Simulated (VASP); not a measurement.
# GaS monolayer and its bilayer, part 9 of 9

Aim: relax GaS monolayer, place its levels against the vacuum, then find how two sheets stack and bind.

VASP 6.6.1, plane waves and PAW; the level of theory is named at each step.

So far. Step 12 (A rigid stacking): Energy at zero smearing: -83.00354 eV. Step 13 (Relaxing the bilayer): The run ended after 13 ionic steps, 0.002 eV below its first step, once the forces on the free atoms met EDIFFG = -0.004.

## (14) Levels and bands of the bilayer

Level of this step: r2SCAN with rVV10; plane waves and PAW (Ga, S) (VASP).

The same static run as for one sheet shows what the neighbour does to the levels.

INCAR

```
SYSTEM = GaS
PREC = Normal
ENCUT = 350
EDIFF = 1E-06
NELM = 120
ISMEAR = 0
SIGMA = 0.03
LREAL = .FALSE.
ALGO = Normal
METAGGA = R2SCAN
LUSE_VDW = .TRUE.
IVDW_NL = 2
BPARAM = 11.95
CPARAM = 0.0093
LASPH = .TRUE.
NBANDS = 26
LORBIT = 11
LWAVE = .FALSE.
LCHARG = .FALSE.
KPAR = 4
IDIPOL = 3
LDIPOL = .TRUE.
DIPOL = 0.5 0.5 0.5
LVHAR = .TRUE.
LVACPOTAV = .TRUE.
NEDOS = 1500
```

POSCAR

```
GaS
1.0
    3.5826026901      0.0000000000      0.0000000000
   -1.7913013451      3.1026249413      0.0000000000
    0.0000000000      0.0000000000     29.3060749880
Ga S
4 4
Direct
    0.3333333300      0.6666666700      0.3252661112
    0.3333333300      0.6666666700      0.4084018515
    0.6666666700      0.3333333300      0.5915981485
    0.6666666700      0.3333333300      0.6747338888
    0.6666666700      0.3333333300      0.2883212376
    0.6666666700      0.3333333300      0.4453087248
    0.3333333300      0.6666666700      0.5546912752
    0.3333333300      0.6666666700      0.7116787624
```

KPOINTS

```
Automatic mesh
0
Gamma
12 12 1
0 0 0
```

KPOINTS_OPT

```
Line mode
14
Line-mode
Reciprocal
  0.00000000   0.00000000   0.00000000 GAMMA
  0.50000000   0.00000000   0.00000000 M

  0.50000000   0.00000000   0.00000000 M
  0.33333333   0.33333333   0.00000000 K

  0.33333333   0.33333333   0.00000000 K
  0.00000000   0.00000000   0.00000000 GAMMA
```

PAW data sets: Ga and S (PBE family, release 64).

Started as:

```console
mpirun -np 4 vasp_std
```

What it wrote:

```text
[... set-up lines as in an earlier step ...]
 entering main loop
       N       E                     dE             d eps       ncg     rms          rms(c)
Total rVV10 correction in eV:      0.9167834    47.1555905
Total rVV10 correction in eV:      0.9167834    47.1555905
Total rVV10 correction in eV:      0.9167834    47.1555905
Total rVV10 correction in eV:      0.9167834    47.1555905
DAV:   1     0.149026450009E+03    0.14903E+03   -0.10715E+04   988   0.790E+02
DAV:   2    -0.642575592526E+02   -0.21328E+03   -0.20688E+03  1390   0.177E+02
DAV:   3    -0.883277969484E+02   -0.24070E+02   -0.23879E+02  1266   0.657E+01
DAV:   4    -0.890571223519E+02   -0.72933E+00   -0.72768E+00  1322   0.132E+01
DAV:   5    -0.890811380051E+02   -0.24016E-01   -0.24002E-01  1294   0.241E+00    0.136E+01
Total rVV10 correction in eV:      0.9448010    47.1557843
Total rVV10 correction in eV:      0.9448010    47.1557843
Total rVV10 correction in eV:      0.9448010    47.1557843
Total rVV10 correction in eV:      0.9448010    47.1557843
DAV:   6    -0.829897162001E+02    0.60914E+01   -0.22995E+00  1104   0.784E+00    0.107E+01
Total rVV10 correction in eV:      0.9975942    47.1565412
Total rVV10 correction in eV:      0.9975942    47.1565412
Total rVV10 correction in eV:      0.9975942    47.1565412
Total rVV10 correction in eV:      0.9975942    47.1565412
DAV:   7    -0.830517599434E+02   -0.62044E-01   -0.12839E+00  1232   0.510E+00    0.203E+00
Total rVV10 correction in eV:      0.9840906    47.1562086
Total rVV10 correction in eV:      0.9840906    47.1562086
Total rVV10 correction in eV:      0.9840906    47.1562086
Total rVV10 correction in eV:      0.9840906    47.1562086
DAV:   8    -0.830019154691E+02    0.49844E-01   -0.20682E-01  1270   0.215E+00    0.141E+00
Total rVV10 correction in eV:      0.9880105    47.1561386
Total rVV10 correction in eV:      0.9880105    47.1561386
Total rVV10 correction in eV:      0.9880105    47.1561386
Total rVV10 correction in eV:      0.9880105    47.1561386
DAV:   9    -0.830060661197E+02   -0.41507E-02   -0.15934E-02  1264   0.614E-01    0.355E-01
Total rVV10 correction in eV:      0.9912647    47.1560367
Total rVV10 correction in eV:      0.9912647    47.1560367
Total rVV10 correction in eV:      0.9912647    47.1560367
Total rVV10 correction in eV:      0.9912647    47.1560367
DAV:  10    -0.830068907744E+02   -0.82465E-03   -0.16059E-03  1308   0.219E-01    0.125E-01
Total rVV10 correction in eV:      0.9923415    47.1559276
Total rVV10 correction in eV:      0.9923415    47.1559276
Total rVV10 correction in eV:      0.9923415    47.1559276
Total rVV10 correction in eV:      0.9923415    47.1559276
DAV:  11    -0.830075699866E+02   -0.67921E-03   -0.43985E-04  1308   0.112E-01    0.876E-02
Total rVV10 correction in eV:      0.9931577    47.1558668
Total rVV10 correction in eV:      0.9931577    47.1558668
Total rVV10 correction in eV:      0.9931577    47.1558668
Total rVV10 correction in eV:      0.9931577    47.1558668
DAV:  12    -0.830077661107E+02   -0.19612E-03   -0.71614E-05  1298   0.501E-02    0.288E-02
Total rVV10 correction in eV:      0.9936258    47.1557593
Total rVV10 correction in eV:      0.9936258    47.1557593
Total rVV10 correction in eV:      0.9936258    47.1557593
Total rVV10 correction in eV:      0.9936258    47.1557593
DAV:  13    -0.830080276362E+02   -0.26153E-03   -0.64322E-05  1262   0.365E-02    0.176E-02
Total rVV10 correction in eV:      0.9939484    47.1556932
Total rVV10 correction in eV:      0.9939484    47.1556932
Total rVV10 correction in eV:      0.9939484    47.1556932
Total rVV10 correction in eV:      0.9939484    47.1556932
DAV:  14    -0.830081702316E+02   -0.14260E-03   -0.19783E-05  1266   0.229E-02    0.145E-02
Total rVV10 correction in eV:      0.9940795    47.1556373
Total rVV10 correction in eV:      0.9940795    47.1556373
Total rVV10 correction in eV:      0.9940795    47.1556373
Total rVV10 correction in eV:      0.9940795    47.1556373
DAV:  15    -0.830082915032E+02   -0.12127E-03   -0.79602E-06  1112   0.122E-02    0.122E-02
Total rVV10 correction in eV:      0.9942459    47.1555775
Total rVV10 correction in eV:      0.9942459    47.1555775
Total rVV10 correction in eV:      0.9942459    47.1555775
Total rVV10 correction in eV:      0.9942459    47.1555775
DAV:  16    -0.830084603095E+02   -0.16881E-03   -0.24447E-05  1228   0.205E-02    0.838E-03
Total rVV10 correction in eV:      0.9942568    47.1555752
Total rVV10 correction in eV:      0.9942568    47.1555752
Total rVV10 correction in eV:      0.9942568    47.1555752
Total rVV10 correction in eV:      0.9942568    47.1555752
DAV:  17    -0.830084840035E+02   -0.23694E-04   -0.13897E-06  1032   0.690E-03    0.832E-03
Total rVV10 correction in eV:      0.9942831    47.1555748
Total rVV10 correction in eV:      0.9942831    47.1555748
Total rVV10 correction in eV:      0.9942831    47.1555748
Total rVV10 correction in eV:      0.9942831    47.1555748
DAV:  18    -0.830085394698E+02   -0.55466E-04   -0.80304E-06  1058   0.115E-02    0.455E-03
Total rVV10 correction in eV:      0.9942889    47.1555829
Total rVV10 correction in eV:      0.9942889    47.1555829
Total rVV10 correction in eV:      0.9942889    47.1555829
Total rVV10 correction in eV:      0.9942889    47.1555829
DAV:  19    -0.830085515333E+02   -0.12064E-04   -0.61942E-06  1090   0.982E-03    0.239E-03
Total rVV10 correction in eV:      0.9942778    47.1555963
Total rVV10 correction in eV:      0.9942778    47.1555963
Total rVV10 correction in eV:      0.9942778    47.1555963
Total rVV10 correction in eV:      0.9942778    47.1555963
DAV:  20    -0.830085623587E+02   -0.10825E-04   -0.97795E-07   810   0.584E-03    0.113E-03
Total rVV10 correction in eV:      0.9942766    47.1555997
Total rVV10 correction in eV:      0.9942766    47.1555997
Total rVV10 correction in eV:      0.9942766    47.1555997
Total rVV10 correction in eV:      0.9942766    47.1555997
DAV:  21    -0.830085696490E+02   -0.72904E-05   -0.55508E-07   796   0.512E-03    0.166E-03
Total rVV10 correction in eV:      0.9942680    47.1556072
Total rVV10 correction in eV:      0.9942680    47.1556072
Total rVV10 correction in eV:      0.9942680    47.1556072
Total rVV10 correction in eV:      0.9942680    47.1556072
DAV:  22    -0.830085735714E+02   -0.39223E-05   -0.66071E-07   896   0.482E-03    0.951E-04
Total rVV10 correction in eV:      0.9942670    47.1556079
Total rVV10 correction in eV:      0.9942670    47.1556079
Total rVV10 correction in eV:      0.9942670    47.1556079
Total rVV10 correction in eV:      0.9942670    47.1556079
DAV:  23    -0.830085753436E+02   -0.17723E-05   -0.22578E-07   830   0.351E-03    0.118E-03
Total rVV10 correction in eV:      0.9942652    47.1556105
Total rVV10 correction in eV:      0.9942652    47.1556105
Total rVV10 correction in eV:      0.9942652    47.1556105
Total rVV10 correction in eV:      0.9942652    47.1556105
DAV:  24    -0.830085760094E+02   -0.66578E-06   -0.65302E-08   756   0.189E-03
 [... a notice as in an earlier step ...]

Total rVV10 correction in eV:      0.9942658    47.1556091
Total rVV10 correction in eV:      0.9942658    47.1556091
Total rVV10 correction in eV:      0.9942658    47.1556091
Total rVV10 correction in eV:      0.9942658    47.1556091
Total rVV10 correction in eV:      0.9942656    47.1556096
Total rVV10 correction in eV:      0.9942656    47.1556096
Total rVV10 correction in eV:      0.9942656    47.1556096
Total rVV10 correction in eV:      0.9942656    47.1556096
   1 F= -.83008576E+02 E0= -.83008576E+02  d E =-.757440E-12
 Start KPOINTS_OPT (optional k-point list driver)
k-point batch [1-19\42]
       N       E                     dE             ncg
DAV:   1    -0.480775719462E+03   -0.11493E+05      988
DAV:   2    -0.451124984344E+04   -0.40305E+04     1432
DAV:   3    -0.497982710487E+04   -0.46858E+03     1214
DAV:   4    -0.499433944543E+04   -0.14512E+02     1394
DAV:   5    -0.499471805568E+04   -0.37861E+00     1318
DAV:   6    -0.499473795749E+04   -0.19902E-01     1500
DAV:   7    -0.499473859299E+04   -0.63551E-03     1334
DAV:   8    -0.499473862559E+04   -0.32603E-04     1196
DAV:   9    -0.499473862688E+04   -0.12853E-05     1054
DAV:  10    -0.499473862700E+04   -0.11742E-06      924
[...]
k-point batch [39-42\42]
       N       E                     dE             ncg
DAV:   1     0.125723406063E+05   -0.18530E+03      208
DAV:   2     0.117268395301E+05   -0.84550E+03      320
DAV:   3     0.116168302958E+05   -0.11001E+03      254
DAV:   4     0.116136488978E+05   -0.31814E+01      328
DAV:   5     0.116135966139E+05   -0.52284E-01      296
DAV:   6     0.116135947608E+05   -0.18530E-02      326
DAV:   7     0.116135947478E+05   -0.13060E-04      296
DAV:   8     0.116135947476E+05   -0.18741E-06      214
```

Wall time 1.8 min (4 MPI ranks of Intel Xeon 6975P-C (Granite Rapids), shared host); peak memory 1.5 GiB.

Parts of OUTCAR (step 14):

```text
   NELECT =      36.0000    total number of electrons

 E-fermi :  -1.6942

 k-point     2 :       0.0833    0.0000    0.0000
  band No.  band energies     occupation
    ...
     14      -3.1695      2.00000
     15      -3.0925      2.00000
     16      -3.0490      2.00000
     17      -2.4047      2.00000
     18      -1.8305      2.00000
     19       1.3577      0.00000
     20       1.6215      0.00000
     21       2.3940      0.00000
     22       2.4928      0.00000
     23       3.2765      0.00000
    ...

  Total        0.1182665      0.1182665     -0.0296038     -0.0000000      0.0000000     -0.0000000
  in kB        0.5816835      0.5816835     -0.1456038     -0.0000000      0.0000000     -0.0000000
  external PRESSURE =       0.3392544 kB  Pullay stress =       0.0000000 kB

 POSITION                                       TOTAL-FORCE (eV/Angst)
 -----------------------------------------------------------------------------------
     -0.00000      2.06842      9.53227        -0.000000      0.000000      0.003488
     -0.00000      2.06842     11.96866         0.000000      0.000000     -0.003946
      1.79130      1.03421     17.33742         0.000000      0.000000      0.003946
      1.79130      1.03421     19.77380         0.000000     -0.000000     -0.003488
      1.79130      1.03421      8.44956        -0.000000      0.000000     -0.000039
      1.79130      1.03421     13.05025         0.000000     -0.000000     -0.000104
     -0.00000      2.06842     16.25582        -0.000000     -0.000000      0.000104
     -0.00000      2.06842     20.85651         0.000000      0.000000      0.000039
 -----------------------------------------------------------------------------------
    total drift:                               -0.000000     -0.000000      0.000000

  FREE ENERGIE OF THE ION-ELECTRON SYSTEM (eV)
  ---------------------------------------------------
  free  energy   TOTEN  =       -83.0085760094 eV

  energy  without entropy=      -83.0085760094  energy(sigma->0) =      -83.00857601

 vacuum level on the upper side and lower side of the slab         4.387         4.387

[... 13 parts as in an earlier step ...]

[... 5 further parts left out ...]
```

This step gave:

* electronic cycles: 24
* Fermi energy: -1.694 eV
* least gap on mesh and path: 2.387 eV
* least direct gap on mesh and path: 2.8 eV
* vacuum levels: 4.387, 4.387 eV
* ionisation potentials of the upper and lower face: 6.217, 6.217 eV
* electron affinities of the upper and lower face: 3.830, 3.830 eV

The electronic bands at the labelled points (eV, zero at the valence-band top; v1 is the highest filled band, c1 the lowest empty one):

```tsv
point	v4	v3	v2	v1	c1	c2	c3	c4
Γ	-1.12	-1.12	-0.70	-0.02	2.78	3.10	3.86	3.96
0.54 of the way	-1.93	-1.86	-0.55	-0.40	3.01	3.23	3.64	3.73
M	-2.33	-2.13	-1.70	-1.47	2.39	2.59	2.77	3.08
0.46 of the way	-2.20	-2.02	-1.67	-1.46	2.90	2.95	3.46	3.78
K	-2.05	-2.05	-1.67	-1.67	2.52	2.77	4.09	4.09
0.54 of the way	-2.28	-2.22	-0.50	-0.33	3.79	3.91	4.21	4.26
Γ	-1.12	-1.12	-0.70	-0.02	2.78	3.10	3.86	3.96
```

Of the projections kept (Ga, S), the largest for each band there; the rest of the weight can lie on other orbitals:

```tsv
point	v4	v3	v2	v1	c1	c2	c3	c4
Γ	S 0.78	S 0.78	S 0.60	S 0.64	Ga 0.55	Ga 0.52	Ga 0.74	Ga 0.74
M	S 0.69	S 0.78	Ga 0.62	Ga 0.62	Ga 0.63	Ga 0.66	Ga 0.70	Ga 0.70
K	S 0.71	S 0.71	Ga 0.69	Ga 0.69	Ga 0.68	Ga 0.64	Ga 0.69	Ga 0.69
Γ	S 0.78	S 0.78	S 0.60	S 0.64	Ga 0.55	Ga 0.52	Ga 0.74	Ga 0.74
```

Zero at the Fermi level. The planar average of the electrostatic potential by height:

```tsv
height (Å)	planar average of the electrostatic potential (eV)
0	6.08
1	6.08
2	6.08
3	6.08
4	6.08
5	6.08
6	6.06
7	5.63
8	-4.25
9	-7.86
10	-1.70
11	1.66
12	-1.54
13	-11.5
14	3.91
15	5.20
16	-8.28
17	-4.46
18	-0.926
19	-0.0216
20	-2.91
21	-9.91
22	4.88
23	6.03
24	6.08
25	6.08
26	6.08
27	6.08
28	6.08
29	6.08
```

Density of states in the PAW spheres, an atom over height of the layer and energy from the Fermi level.

Ten even steps from '0' (0.00 states/eV) to '9' (0.98 states/eV), each cell a mean:
```
00000000
00000000
10011001
22222222
22222222
44444444
52255225
93399339
84388348
63255236
42244224
44455444
32233223
10011001
00000000
00000000
11111111
24422442
36633663
13311331
13311331
00000000
```
Columns: height of the layer (Å) from 8.4 to 20.9 (not evenly spaced); rows upwards: energy from the Fermi level (eV) from -7.9 to 0.5.

The map of layer states is cut here 0.5 eV above the Fermi level, so it leaves out the states above that.

The vacuum level lies 6.22 eV above the highest filled level at the upper face; both faces agree, as the slab has next to no dipole.

The program found no field-free point at its default tolerance, but its printed level agrees with the flat part of the planar average.

## (15) Putting the energies together

This step: monolayer and bilayer, r2SCAN + rVV10; plane waves and PAW (VASP 6.6.1).

Derived from the runs above.

Numbers from this step:

```
polarisability per area of the slab or monolayer : 0.4943 Å
gap with spin orbit                              : 2.827 eV
binding energy                                   : -15.17 meV/Å²
interlayer gap                                   : 3.206 Å
bilayer gap                                      : 2.387 eV
bilayer level below vacuum                       : 6.217 eV
lattice a                                        : 3.583 Å
lattice b                                        : 3.583 Å
thickness                                        : 4.603 Å
monolayer gap                                    : 2.829 eV
ionisation potential at the upper face           : 6.525 eV
```

VASP counts both for electrons: a positive EFIELD is a field along -c, and a positive dipole, in electrons times A, points along -c. Field, by row:

```tsv
EFIELD (eV/Å)	dipole along z of the monolayer (e Å)	energy change of the monolayer (eV)
-0.1	-0.03815	-0.001905
0	0	0
0.1	0.03815	-0.001906
```

Rigid sheets, 3.1 Å apart. Stackings, by row:

```tsv
stacking	energy above the lowest (meV/Å²)
turned by 180 degrees, shift 0.00 0.00	0
same orientation, shift 0.33 0.67	0.001364
turned by 180 degrees, shift 0.67 0.33	0.231
turned by 180 degrees, shift 0.33 0.67	18.93
same orientation, shift 0.00 0.00	19.22
```

The polarisability is the slope of the dipole against the field, as a volume for each unit of area.

## (16) Results

* lattice a: 3.58 Å
* monolayer gap: 2.83 eV
* gap with spin orbit: 2.83 eV
* binding energy: -15.2 meV/Å²
* interlayer gap: 3.21 Å
* bilayer gap: 2.39 eV
* polarisability per area of the slab or monolayer: 0.494 Å

What this shows: The monolayer relaxes to a = 3.583 Å and has a gap of 2.83 eV. The ionisation potential is 6.53 eV at both faces. Of 5 rigid stackings the lowest has the upper sheet turned by 180 degrees and shifted by (0.00, 0.00) in cell vectors, and the highest lies 19.2 meV/Å² above it. Relaxed, the sheets lie 3.21 Å apart and bind by 15.2 meV/Å². The next stacking lies close, and only the lowest was relaxed, so the order could change. The second sheet narrows the gap, to 2.39 eV. All runs are without spin polarisation. The bilayer keeps the monolayer's lattice, and only high-symmetry stackings were tried. Semilocal gaps are too small. Levels against the vacuum, binding and the bilayer's gap are without spin-orbit coupling.

[Lines on the potential files, build, host, timing and source positions are cut from VASP's logs without a mark.]

[Logs are printed without paths, hosts, clocks, repeated set-up lines and the standing remarks that a program may print on its own settings, such as how far it seeks lower states.]

[Hosts, paths, dates, database ids (printed as entryN), source tags and the programs' standing remarks are cut or masked in the printed files.]

[Runs that stopped without an error message from VASP are left out.]

[In band tables of VASP the shares of atoms and orbitals are scaled to a sum of 1 inside the atoms' spheres.]
